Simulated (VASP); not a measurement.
Computed with PBE GGA, VASP's PBE PAW potentials (set 64) (plane waves; VASP).

Input for VASP

**POSCAR**
```
CsCl
1.0
  4.1239552179   0.0000000000   0.0000000000
  0.0000000000   4.1239552179   0.0000000000
  0.0000000000   0.0000000000   4.1239552179
Cs Cl
1 1
Direct
  0.0000000000   0.0000000000   0.0000000000
  0.5000000000   0.5000000000   0.5000000000
```

KPOINTS:
```
Regular mesh
0
gamma
6 6 6
0 0 0
```

### INCAR
```
# general
SYSTEM   =  CsCl
PREC     =  Accurate
ENCUT    =  520
LREAL    =  .False.
LASPH    =  .True.

# electronic loop
EDIFF    =  1E-6
NELM     =  100
ALGO     =  Normal
LMAXMIX  =  4

# smearing
ISMEAR   =  0
SIGMA    =  0.05

# functional
GGA      =  PE

# output
LWAVE    =  .True.
LCHARG   =  .False.
```

POTCAR, in this order: Cs_sv Cl (PBE.64 set). Program: vasp_std.

The run wrote:

OSZICAR:
```
       N       E                     dE             d eps       ncg     rms          rms(c)
DAV:   1     0.102740494330E+03    0.10274E+03   -0.70097E+03   480   0.115E+03
DAV:   2     0.220532497998E+00   -0.10252E+03   -0.96825E+02   736   0.191E+02
DAV:   3    -0.687046270453E+01   -0.70910E+01   -0.70703E+01   624   0.584E+01
DAV:   4    -0.694143722233E+01   -0.70975E-01   -0.70938E-01   568   0.709E+00
DAV:   5    -0.694249796450E+01   -0.10607E-02   -0.10607E-02   604   0.865E-01    0.234E+00
DAV:   6    -0.657063846752E+01    0.37186E+00   -0.63739E-01   552   0.461E+00    0.180E+00
DAV:   7    -0.652600824186E+01    0.44630E-01   -0.20659E-01   644   0.257E+00    0.106E+00
DAV:   8    -0.652683005284E+01   -0.82181E-03   -0.14942E-02   560   0.939E-01    0.137E-01
DAV:   9    -0.652720209285E+01   -0.37204E-03   -0.35475E-03   604   0.388E-01    0.117E-01
DAV:  10    -0.652733184753E+01   -0.12975E-03   -0.29081E-04   560   0.142E-01    0.198E-02
DAV:  11    -0.652734899997E+01   -0.17152E-04   -0.36348E-05   632   0.451E-02    0.602E-03
DAV:  12    -0.652734867713E+01    0.32285E-06   -0.96275E-06   568   0.199E-02
   1 F= -.65273487E+01 E0= -.65273487E+01  d E =-.497737E-18
```

**OUTCAR**
```
------------------------ aborting loop because EDIFF is reached ----------------------------------------
  FORCE on cell =-STRESS in cart. coord.  units (eV):
  Direction    XX          YY          ZZ          XY          YZ          ZX
  --------------------------------------------------------------------------------------
  Total        0.4431276      0.4431276      0.4431276      0.0000000      0.0000000     -0.0000000
  in kB       10.1227282     10.1227282     10.1227282      0.0000000      0.0000000     -0.0000000
  external PRESSURE =      10.1227282 kB  Pullay stress =       0.0000000 kB
  volume of cell :       70.14
      direct lattice vectors                 reciprocal lattice vectors
     4.123955218  0.000000000  0.000000000     0.242485659  0.000000000  0.000000000
     0.000000000  4.123955218  0.000000000     0.000000000  0.242485659  0.000000000
     0.000000000  0.000000000  4.123955218     0.000000000  0.000000000  0.242485659
 POSITION                                       TOTAL-FORCE (eV/Angst)
 -----------------------------------------------------------------------------------
      0.00000      0.00000      0.00000         0.000000      0.000000      0.000000
      2.06198      2.06198      2.06198         0.000000      0.000000      0.000000
 -----------------------------------------------------------------------------------
    total drift:                                0.000000      0.000000     -0.000000
  FREE ENERGIE OF THE ION-ELECTRON SYSTEM (eV)
  ---------------------------------------------------
  free  energy   TOTEN  =        -6.5273486771 eV

  energy  without entropy=       -6.5273486771  energy(sigma->0) =       -6.52734868
```
(Selected blocks of OUTCAR.)

The compound is CsCl in the CsCl type structure. The cell is not at its PBE equilibrium volume: the positive pressure of about 10 kB shows that it would expand if relaxed.
